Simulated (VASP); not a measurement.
VASP runs on Sr3AsN (space group Pm-3m) share one base input (PBE GGA, plane waves, VASP's PBE PAW potentials (set 64)) and change the settings named in each case.

**POSCAR**
```
Sr3AsN
1
    5.0956700000     0.0000000000     0.0000000000
    0.0000000000     5.0956700000     0.0000000000
    0.0000000000     0.0000000000     5.0956700000
Sr As N
3 1 1
Direct
  0.0000000000   0.5000000000   0.5000000000
  0.5000000000   0.0000000000   0.5000000000
  0.5000000000   0.5000000000   0.0000000000
  0.0000000000   0.0000000000   0.0000000000
  0.5000000000   0.5000000000   0.5000000000
```

**KPOINTS**
```
Automatic mesh
0
Gamma
4 4 4
0 0 0
```

**INCAR**
```
ALGO = Normal   # blocked Davidson
GGA = PE   # PBE
ENCUT = 520   # plane-wave cut-off (eV)
ISIF = 2   # forces and stress, cell fixed
LMAXMIX = 4   # l cut-off of mixed one-centre charges
PREC = Accurate
LASPH = T   # aspherical one-centre terms
SIGMA = 0.05   # width (eV)
LREAL = F   # projection in real space or not
ISMEAR = 0   # Gaussian
LCHARG = F
SYSTEM = Sr3AsN
LWAVE = F
NELM = 100   # most electronic steps
EDIFF = 1E-6   # SCF stop (eV)
```

POTCAR, in this order: Sr_sv As N (PBE.64 set). Program: vasp_std.

```csv
change,E(σ→0) (eV/atom),−TS (eV)
base run,-4.4490,0.0000
NELECT = 39.5,___,-0.0023
NELECT = 39.9,-4.5083,-0.0005
NELECT = 39.98,___,-0.0010
NELECT = 40.02,-4.4353,-0.0010
NELECT = 40.1,-4.3793,-0.0005
NELECT = 40.5,-4.0636,-0.0021
```

Task: Some entries are withheld; supply them.

Result: 
- NELECT = 39.5, E(σ→0) (eV/atom): -4.7021
- NELECT = 39.98, E(σ→0) (eV/atom): -4.4612

Charged cells carry a uniform compensating background. Their total energies depend on the zero chosen for the average potential, so the fall in energy as electrons are removed doesn't mean that the charged cell is more stable. The −TS values hang on how the few added or missing electrons fill the states of the coarse 4×4×4 mesh, and their uneven course isn't a property of the material.

Left out are runs that ran out of time, are held back, or changed the cell or the kind of run, fixed moments of cells without a moment, rows past the twelfth, gaps on odd meshes, pressures of charged cells and columns that move by less than the noise.

The structure comes from a computed database's Sr3AsN entry (Pm-3m); how it stands against other phases isn't given here. The cell was not relaxed at this level.
